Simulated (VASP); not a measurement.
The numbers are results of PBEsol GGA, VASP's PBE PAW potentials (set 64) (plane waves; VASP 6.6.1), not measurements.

A VASP calculation is set up with these files.

### KPOINTS
```
Automatic mesh
0
Gamma
11 11 7
0 0 0
```

**INCAR**
```
SYSTEM = Te
PREC = Accurate; ENCUT = 400; LREAL = F
LASPH = T
EDIFF = 1E-8; NELM = 100; ALGO = Normal
LMAXMIX = 4
ISMEAR = 0; SIGMA = 0.01
GGA = PS
IBRION = 8; NSW = 1
LWAVE = F; LCHARG = F
LEPSILON = T
```

**POSCAR**
```
Te
1
    2.1643132652    -3.7487002640    -0.0000000000
    2.1643132652     3.7487002640     0.0000000000
    0.0000000000    -0.0000000000     5.9665423988
Te
3
Direct
  1.0000000000   0.2809070104   0.6666670000
  0.7190929896   0.7190929896   1.0000000000
  0.2809070104   1.0000000000   0.3333330000
```

POTCAR, in this order: Te (PBE.64 set). Program: vasp_std.

The run wrote:

OSZICAR:
```
...
RMM:   7    -0.156909842554E+02   -0.38933E-02   -0.15214E-03 10438   0.816E-02    0.361E-02
RMM:   8    -0.156964676269E+02   -0.54834E-02   -0.12864E-03 10450   0.361E-02    0.128E-02
RMM:   9    -0.156971383528E+02   -0.67073E-03   -0.35676E-04 11505   0.939E-03    0.497E-03
RMM:  10    -0.156976673303E+02   -0.52898E-03   -0.16224E-05 11165   0.406E-03    0.197E-03
RMM:  11    -0.156977046717E+02   -0.37341E-04   -0.19915E-05 12540   0.155E-03    0.708E-04
RMM:  12    -0.156977097833E+02   -0.51115E-05    0.21132E-05 13671   0.793E-04    0.418E-04
RMM:  13    -0.156977157367E+02   -0.59534E-05    0.31698E-06 13238   0.608E-04    0.196E-04
RMM:  14    -0.156977143953E+02    0.13414E-05    0.21012E-05 11567   0.574E-04    0.760E-05
RMM:  15    -0.156977134647E+02    0.93054E-06    0.21007E-05 11152   0.574E-04    0.179E-05
RMM:  16    -0.156977133925E+02    0.72250E-07    0.36552E-05 11037   0.575E-04    0.792E-06
 Linear response to external field, progress :
  Direction:   2
       N       E                     dE             d eps       ncg     rms          rms(c)
RMM:   1    -0.142292651060E+02   -0.14229E+02   -0.11341E+02 23435   0.699E+00
RMM:   2    -0.162769966670E+02   -0.20477E+01   -0.15823E-01 17551   0.161E+00    0.152E+01
RMM:   3    -0.152781416632E+02    0.99886E+00   -0.19348E+00 17123   0.577E+00    0.107E+01
RMM:   4    -0.154148672857E+02   -0.13673E+00   -0.10890E-01 17817   0.171E+00    0.529E+00
RMM:   5    -0.156847100365E+02   -0.26984E+00   -0.43217E-02 17586   0.117E+00    0.260E-01
RMM:   6    -0.156865886266E+02   -0.18786E-02   -0.10692E-02 18316   0.317E-01    0.106E-01
RMM:   7    -0.156911795235E+02   -0.45909E-02   -0.17092E-03 18929   0.835E-02    0.352E-02
RMM:   8    -0.156963015911E+02   -0.51221E-02   -0.77841E-04 19076   0.356E-02    0.117E-02
RMM:   9    -0.156969796945E+02   -0.67810E-03   -0.19790E-04 21524   0.952E-03    0.521E-03
RMM:  10    -0.156974682987E+02   -0.48860E-03    0.11439E-06 20679   0.396E-03    0.233E-03
RMM:  11    -0.156975206935E+02   -0.52395E-04    0.79710E-05 23158   0.162E-03    0.660E-04
RMM:  12    -0.156975246881E+02   -0.39945E-05    0.73038E-05 25360   0.986E-04    0.556E-04
RMM:  13    -0.156975294954E+02   -0.48073E-05    0.63746E-05 24861   0.812E-04    0.142E-04
RMM:  14    -0.156975277757E+02    0.17198E-05    0.65320E-05 22240   0.768E-04    0.242E-05
RMM:  15    -0.156975261815E+02    0.15941E-05    0.56904E-05 21274   0.767E-04    0.199E-05
RMM:  16    -0.156975264995E+02   -0.31800E-06    0.10250E-04 21157   0.770E-04    0.409E-05
RMM:  17    -0.156975264336E+02    0.65959E-07    0.89232E-05 21244   0.773E-04    0.320E-05
RMM:  18    -0.156975264045E+02    0.29059E-07    0.94240E-05 21337   0.774E-04    0.408E-05
RMM:  19    -0.156975263978E+02    0.67147E-08    0.88922E-05 21418   0.774E-04    0.372E-05
 Linear response to external field, progress :
  Direction:   3
       N       E                     dE             d eps       ncg     rms          rms(c)
RMM:   1    -0.258178124870E+02   -0.25818E+02   -0.21621E+02  8115   0.805E+00
RMM:   2    -0.302856118780E+02   -0.44678E+01   -0.26546E-01  5955   0.191E+00    0.670E+00
RMM:   3    -0.298828361644E+02    0.40278E+00   -0.42471E-01  5947   0.352E+00    0.367E+00
RMM:   4    -0.304692793562E+02   -0.58644E+00   -0.44697E-01  5888   0.375E+00    0.544E-01
RMM:   5    -0.305731091381E+02   -0.10383E+00   -0.33526E-02  6025   0.876E-01    0.265E-01
RMM:   6    -0.306200563078E+02   -0.46947E-01   -0.23275E-03  6139   0.212E-01    0.124E-01
RMM:   7    -0.306273089724E+02   -0.72527E-02   -0.16219E-03  6292   0.570E-02    0.517E-02
RMM:   8    -0.306302525523E+02   -0.29436E-02   -0.38697E-04  6351   0.215E-02    0.175E-02
RMM:   9    -0.306305219709E+02   -0.26942E-03   -0.17305E-04  6709   0.556E-03    0.473E-03
RMM:  10    -0.306306011194E+02   -0.79149E-04   -0.50162E-05  6657   0.153E-03    0.219E-03
RMM:  11    -0.306306192013E+02   -0.18082E-04   -0.25718E-05  6692   0.799E-04    0.141E-04
RMM:  12    -0.306306281742E+02   -0.89729E-05   -0.30527E-05  6863   0.301E-04    0.263E-04
RMM:  13    -0.306306288529E+02   -0.67871E-06   -0.52615E-05  4139   0.178E-04    0.166E-04
RMM:  14    -0.306306289644E+02   -0.11147E-06   -0.40654E-05  3091   0.173E-04    0.657E-05
RMM:  15    -0.306306297006E+02   -0.73624E-06   -0.11821E-05  2831   0.177E-04    0.579E-05
RMM:  16    -0.306306294744E+02    0.22624E-06    0.13285E-05  2616   0.176E-04    0.515E-05
RMM:  17    -0.306306296125E+02   -0.13805E-06   -0.19314E-05  2578   0.177E-04    0.257E-05
RMM:  18    -0.306306294096E+02    0.20287E-06   -0.15633E-05  2558   0.174E-04    0.174E-05
RMM:  19    -0.306306294332E+02   -0.23620E-07   -0.73110E-06  2514   0.175E-04    0.331E-05
RMM:  20    -0.306306295674E+02   -0.13417E-06    0.28100E-05  2496   0.177E-04    0.396E-05
RMM:  21    -0.306306295780E+02   -0.10630E-07    0.24722E-05  2481   0.179E-04    0.157E-05
RMM:  22    -0.306306294415E+02    0.13654E-06    0.18855E-05  2459   0.178E-04    0.307E-05
RMM:  23    -0.306306294546E+02   -0.13167E-07   -0.28264E-05  2447   0.175E-04    0.880E-06
 Linear response DOF=           2
 Linear response progress:
  Degree of freedom:   1/  2
       N       E                     dE             d eps       ncg     rms          rms(c)
RMM:   1    -0.469082566514E-01   -0.46908E-01    0.32358E-02 24780   0.120E+00
RMM:   2    -0.454644311022E-01    0.14438E-02   -0.25174E-03 16862   0.322E-01    0.804E-02
RMM:   3    -0.453551326979E-01    0.10930E-03   -0.10602E-04 17554   0.699E-02    0.536E-02
RMM:   4    -0.452784783170E-01    0.76654E-04   -0.33145E-05 17874   0.313E-02    0.151E-02
RMM:   5    -0.452828164446E-01   -0.43381E-05   -0.19446E-05 18901   0.859E-03    0.752E-03
RMM:   6    -0.452953392935E-01   -0.12523E-04   -0.28618E-06 17804   0.327E-03    0.802E-04
RMM:   7    -0.452940069680E-01    0.13323E-05    0.89209E-07 18779   0.868E-04    0.677E-04
RMM:   8    -0.452937190286E-01    0.28794E-06   -0.95965E-08 19082   0.281E-04    0.134E-04
RMM:   9    -0.452936809446E-01    0.38084E-07   -0.57304E-08 22259   0.888E-05    0.106E-04
RMM:  10    -0.452937670702E-01   -0.86126E-07    0.10442E-08 24299   0.453E-05    0.207E-05
RMM:  11    -0.452937529277E-01    0.14142E-07    0.14373E-08 26070   0.276E-05    0.122E-05
RMM:  12    -0.452937614735E-01   -0.85458E-08    0.20997E-08 26050   0.241E-05    0.327E-06
 Linear response progress:
  Degree of freedom:   2/  2
       N       E                     dE             d eps       ncg     rms          rms(c)
RMM:   1    -0.575102395426E-01   -0.57510E-01    0.45090E-02 26405   0.123E+00
RMM:   2    -0.546003244356E-01    0.29099E-02   -0.31125E-03 16893   0.349E-01    0.240E-01
RMM:   3    -0.543603851266E-01    0.23994E-03   -0.53835E-04 17274   0.109E-01    0.166E-01
RMM:   4    -0.543252657196E-01    0.35119E-04   -0.18418E-05 18052   0.279E-02    0.812E-02
RMM:   5    -0.543184591043E-01    0.68066E-05   -0.14820E-05 18070   0.168E-02    0.432E-03
RMM:   6    -0.543209127578E-01   -0.24537E-05   -0.12248E-05 18369   0.461E-03    0.299E-03
RMM:   7    -0.543233135511E-01   -0.24008E-05   -0.21583E-06 18366   0.169E-03    0.630E-04
RMM:   8    -0.543234071567E-01   -0.93606E-07   -0.10049E-06 19645   0.489E-04    0.447E-04
RMM:   9    -0.543236186413E-01   -0.21148E-06   -0.36748E-07 19780   0.219E-04    0.704E-05
RMM:  10    -0.543236978071E-01   -0.79166E-07   -0.26985E-07 25399   0.790E-05    0.376E-05
RMM:  11    -0.543237362824E-01   -0.38475E-07   -0.33595E-08 26517   0.492E-05    0.115E-05
RMM:  12    -0.543237267802E-01    0.95022E-08   -0.39832E-08 26882   0.439E-05    0.911E-06
 Linear response finished
```

File OUTCAR:
```
------------------------ aborting loop because EDIFF is reached ----------------------------------------

 HEAD OF MICROSCOPIC STATIC DIELECTRIC TENSOR (INDEPENDENT PARTICLE, excluding Hartree and local field effects)
 ------------------------------------------------------
          61.894653     0.000000     0.000000
          -0.000000    61.894644     0.000000
           0.000000     0.000000   114.286199
 ------------------------------------------------------

 MACROSCOPIC STATIC DIELECTRIC TENSOR (including local field effects in DFT)
 ------------------------------------------------------
          57.307746     0.000000     0.000000
           0.000000    57.307738    -0.000000
           0.000000     0.000000   111.163825
 ------------------------------------------------------

 PIEZOELECTRIC TENSOR (including local field effects)  for field in x, y, z        (e  Angst)
          XX          YY          ZZ          XY          YZ          ZX
  --------------------------------------------------------------------------------
  x     3.25888    -3.25888     0.00000    -0.00000     1.12584     0.00000
  y     0.00000     0.00000     0.00000    -3.25888     0.00000    -1.12584
  z     0.00000     0.00000     0.00000    -0.00001     0.00000     0.00000

 PIEZOELECTRIC TENSOR (including local field effects)  for field in x, y, z        (C/m^2)
          XX          YY          ZZ          XY          YZ          ZX
  --------------------------------------------------------------------------------
  x     0.53929    -0.53929     0.00000    -0.00000     0.18631     0.00000
  y     0.00000     0.00000     0.00000    -0.53929     0.00000    -0.18631
  z     0.00000     0.00000     0.00000    -0.00000     0.00000     0.00000

 BORN EFFECTIVE CHARGES (including local field effects) (in |e|, cummulative output)
 ---------------------------------------------------------------------------------
 ion    1
    1    -1.67285     2.89745    -3.23130
    2     2.89745     1.67285     1.86559
    3    -3.76656     2.17462    -0.00000
 ion    2
    1     3.34569     0.00000     0.00000
    2     0.00000    -3.34569    -3.73119
    3     0.00000    -4.34925    -0.00000
 ion    3
    1    -1.67285    -2.89745     3.23130
    2    -2.89745     1.67285     1.86559
    3     3.76656     2.17462     0.00000

   1 f  =    3.860590 THz    24.256804 2PiTHz  128.775428 cm-1    15.966111 meV
             X         Y         Z           dx          dy          dz
      0.607971  1.053036  3.977697    -0.071923    0.126046    0.681856
      3.112685  0.000000  0.000000     0.144763   -0.000945    0.005143
      0.607971 -1.053036  1.988845    -0.073558   -0.125105   -0.686998

   2 f  =    3.860590 THz    24.256804 2PiTHz  128.775428 cm-1    15.966111 meV
             X         Y         Z           dx          dy          dz
      0.607971  1.053036  3.977697    -0.126049   -0.071444    0.399608
      3.112685  0.000000  0.000000     0.000942    0.145242   -0.790308
      0.607971 -1.053036  1.988845     0.125102   -0.073079    0.390700

   3 f  =    3.062086 THz    19.239653 2PiTHz  102.140191 cm-1    12.663764 meV
             X         Y         Z           dx          dy          dz
      0.607971  1.053036  3.977697    -0.288675   -0.500000   -0.000000
      3.112685  0.000000  0.000000     0.577350    0.000000    0.000000
      0.607971 -1.053036  1.988845    -0.288675    0.500000    0.000000

   4 f  =    2.661031 THz    16.719752 2PiTHz   88.762444 cm-1    11.005135 meV
             X         Y         Z           dx          dy          dz
      0.607971  1.053036  3.977697     0.500000   -0.288675   -0.000091
      3.112685  0.000000  0.000000    -0.000000    0.577350   -0.000092
      0.607971 -1.053036  1.988845    -0.500000   -0.288675   -0.000091

   5 f  =    2.469604 THz    15.516979 2PiTHz   82.377121 cm-1    10.213457 meV
             X         Y         Z           dx          dy          dz
      0.607971  1.053036  3.977697     0.282321   -0.482425    0.178158
      3.112685  0.000000  0.000000    -0.558604   -0.003086   -0.001132
      0.607971 -1.053036  1.988845     0.276978    0.485507   -0.177026

   6 f  =    2.469604 THz    15.516979 2PiTHz   82.377121 cm-1    10.213457 meV
             X         Y         Z           dx          dy          dz
      0.607971  1.053036  3.977697    -0.482422   -0.281858   -0.101552
      3.112685  0.000000  0.000000    -0.003084    0.559067    0.205065
      0.607971 -1.053036  1.988845     0.485509   -0.276514   -0.103513

   7 f/i=    0.000422 THz     0.002649 2PiTHz    0.014065 cm-1     0.001744 meV
             X         Y         Z           dx          dy          dz
      0.607971  1.053036  3.977697    -0.000079    0.000046   -0.577350
      3.112685  0.000000  0.000000    -0.000000   -0.000091   -0.577350
      0.607971 -1.053036  1.988845     0.000079    0.000046   -0.577350

   8 f/i=    0.001883 THz     0.011833 2PiTHz    0.062821 cm-1     0.007789 meV
             X         Y         Z           dx          dy          dz
      0.607971  1.053036  3.977697     0.000459   -0.577492    0.000123
      3.112685  0.000000  0.000000     0.000705   -0.577065   -0.000246
      0.607971 -1.053036  1.988845     0.000951   -0.577492    0.000123

   9 f/i=    0.001883 THz     0.011833 2PiTHz    0.062821 cm-1     0.007789 meV
             X         Y         Z           dx          dy          dz
      0.607971  1.053036  3.977697    -0.577208   -0.000952   -0.000213
      3.112685  0.000000  0.000000    -0.577634   -0.000705   -0.000000
      0.607971 -1.053036  1.988845    -0.577207   -0.000459    0.000213

 MACROSCOPIC STATIC DIELECTRIC TENSOR IONIC CONTRIBUTION
 ------------------------------------------------------
          28.913580    -0.000000     0.000000
          -0.000000    28.913576    -0.000000
           0.000000    -0.000000    28.688796
 ------------------------------------------------------

 ELASTIC MODULI CONTR FROM IONIC RELAXATION (kBar)
 Direction    XX          YY          ZZ          XY          YZ          ZX
 --------------------------------------------------------------------------------
 XX        -211.7624    -72.5727   -183.9920     -0.0000    105.9150      0.0000
...
```
(Selected blocks of OUTCAR.)

File OUTCAR:
```
 val. band max:        6.3056384269   @ k =   0.3636   0.2727   0.4286

 cond. band min:       6.7793317856   @ k =   0.0000   0.0000   0.4286


 Fermi energy:         6.3872143426

 k-point     1 :       0.0000    0.0000    0.0000
  band No.  band energies     occupation
      1      -7.4213      2.00000
      2      -4.0444      2.00000
      3      -4.0444      2.00000
      4       3.5045      2.00000
      5       3.8450      2.00000
      6       3.8450      2.00000
      7       4.7180      2.00000
      8       4.7180      2.00000
      9       5.4130      2.00000
     10       7.4583      0.00000
     11       7.4583      0.00000
     12       8.1534      0.00000
     13      11.2635      0.00000

 k-point     2 :       0.0909   -0.0000    0.0000
  band No.  band energies     occupation
      1      -7.3561      2.00000
      2      -4.0506      2.00000
      3      -4.0224      2.00000
      4       2.9100      2.00000
      5       3.4169      2.00000
      6       3.6228      2.00000
      7       5.0173      2.00000
      8       5.2417      2.00000
      9       5.7414      2.00000
     10       7.1465      0.00000
     11       7.3830      0.00000
     12       7.9926      0.00000
     13      11.0557      0.00000

 k-point     3 :       0.1818   -0.0000    0.0000
  band No.  band energies     occupation
      1      -7.1646      2.00000
      2      -4.0977      2.00000
      3      -3.9589      2.00000
      4       2.0643      2.00000
      5       2.8260      2.00000
      6       3.2442      2.00000
      7       5.3816      2.00000
      8       5.5269      2.00000
      9       5.7054      2.00000
     10       7.2226      0.00000
     11       7.2870      0.00000
     12       7.8384      0.00000
     13      10.3922      0.00000

 k-point     4 :       0.2727   -0.0000    0.0000
  band No.  band energies     occupation
      1      -6.8619      2.00000
      2      -4.2490      2.00000
      3      -3.8665      2.00000
...
```

The dielectric response may not be converged in the k-mesh; for small gaps it tends to come out too large. The band edges printed are only the extremes on this k-mesh, which misses the H point (1/3, 1/3, 1/2), near which tellurium has its band edges, so the gap at this level is smaller than they suggest. Tensors are in the Cartesian frame of the cell as typed. Unless said otherwise, spin-orbit coupling is left out, though it shifts the bands of the heavy elements here.

The compound is Te in the trig structure. It was relaxed first, which changed the volume by -5 %.
